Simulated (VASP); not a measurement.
Method: PBEsol GGA, VASP's PBE PAW potentials (set 64) (plane waves; VASP 6.6.1).

Input for VASP

**INCAR**
```
SYSTEM  =  Cr
PREC  =  Accurate; ENCUT  =  500; LREAL  =  .FALSE.
LASPH  =  .TRUE.
EDIFF  =  1E-6; NELM  =  100; ALGO  =  Normal
LMAXMIX  =  4
ISMEAR  =  1; SIGMA  =  0.1
GGA  =  PS
IBRION  =  2; NSW  =  40; ISIF  =  3
EDIFFG  =  -0.02; PSTRESS  =  450
LWAVE  =  .FALSE.; LCHARG  =  .FALSE.
```

File POSCAR:
```
Cr
1.0
  2.6997563876   0.0000000000   0.0000000000
  0.0000000000   2.6997563876   0.0000000000
  0.0000000000   0.0000000000   2.6997563876
Cr
2
direct
  1.0000000000   1.0000000000   1.0000000000
  0.5000000000   0.5000000000   0.5000000000
```

File KPOINTS:
```
K-points
0
G
  13 13 13
0 0 0
```

POTCAR, in this order: Cr_pv (PBE.64 set). Program: vasp_std.

The run wrote:

### OSZICAR
```
       N       E                     dE             d eps       ncg     rms          rms(c)
DAV:   1     0.221716619680E+03    0.22172E+03   -0.13955E+04  2688   0.185E+03
DAV:   2    -0.159036453214E+02   -0.23762E+03   -0.23578E+03  2888   0.497E+02
DAV:   3    -0.232209947122E+02   -0.73173E+01   -0.72738E+01  3312   0.101E+02
DAV:   4    -0.233306083737E+02   -0.10961E+00   -0.10960E+00  3312   0.120E+01
DAV:   5    -0.233330177422E+02   -0.24094E-02   -0.24094E-02  3544   0.138E+00    0.240E+01
DAV:   6    -0.202376075519E+02    0.30954E+01   -0.14770E+01  2800   0.493E+01    0.244E+00
DAV:   7    -0.201805769211E+02    0.57031E-01   -0.25018E-01  2824   0.527E+00    0.129E+00
DAV:   8    -0.201559480511E+02    0.24629E-01   -0.31525E-02  3104   0.273E+00    0.337E-01
DAV:   9    -0.201550816083E+02    0.86644E-03   -0.47281E-03  2928   0.643E-01    0.835E-02
DAV:  10    -0.201551012181E+02   -0.19610E-04   -0.27507E-04  3768   0.178E-01    0.473E-02
DAV:  11    -0.201550839143E+02    0.17304E-04   -0.78354E-05  2880   0.116E-01    0.492E-03
DAV:  12    -0.201550876493E+02   -0.37351E-05   -0.20665E-06  2072   0.185E-02    0.478E-03
DAV:  13    -0.201550870639E+02    0.58547E-06   -0.13623E-07  1352   0.564E-03
   1 F= -.14628263E+02 E0= -.14628445E+02  d E =-.146283E+02
```

OUTCAR:
```
------------------------ aborting loop because EDIFF is reached ----------------------------------------
  FORCE on cell =-STRESS in cart. coord.  units (eV):
  Direction    XX          YY          ZZ          XY          YZ          ZX
  --------------------------------------------------------------------------------------
  Total        5.5210942      5.5210942      5.5210942     -0.0000000      0.0000000     -0.0000000
  in kB      449.5334475    449.5334475    449.5334475     -0.0000000      0.0000000     -0.0000000
  external PRESSURE =      -0.4665525 kB  Pullay stress =     450.0000000 kB
  volume of cell :       19.68
      direct lattice vectors                 reciprocal lattice vectors
     2.699756388  0.000000000  0.000000000     0.370403791  0.000000000  0.000000000
     0.000000000  2.699756388  0.000000000     0.000000000  0.370403791  0.000000000
     0.000000000  0.000000000  2.699756388     0.000000000  0.000000000  0.370403791
 POSITION                                       TOTAL-FORCE (eV/Angst)
 -----------------------------------------------------------------------------------
      0.00000      0.00000      0.00000         0.000000      0.000000      0.000000
      1.34988      1.34988      1.34988        -0.000000     -0.000000     -0.000000
 -----------------------------------------------------------------------------------
    total drift:                               -0.000000      0.000000      0.000000
  FREE ENERGIE OF THE ION-ELECTRON SYSTEM (eV)
  ---------------------------------------------------
  free  energy   TOTEN  =       -20.1550870639 eV

  energy  without entropy=      -20.1556337146  energy(sigma->0) =      -20.15526928
  enthalpy is  TOTEN    =       -14.6282626986 eV   P V=        5.5268243652

 reached required accuracy - stopping structural energy minimisation
```
(Selected blocks of OUTCAR.)

The compound is Cr in the bcc structure, run as non-magnetic. It was relaxed first under an external pressure of 45 GPa. The run is not spin-polarised, so no magnetic state was tried.
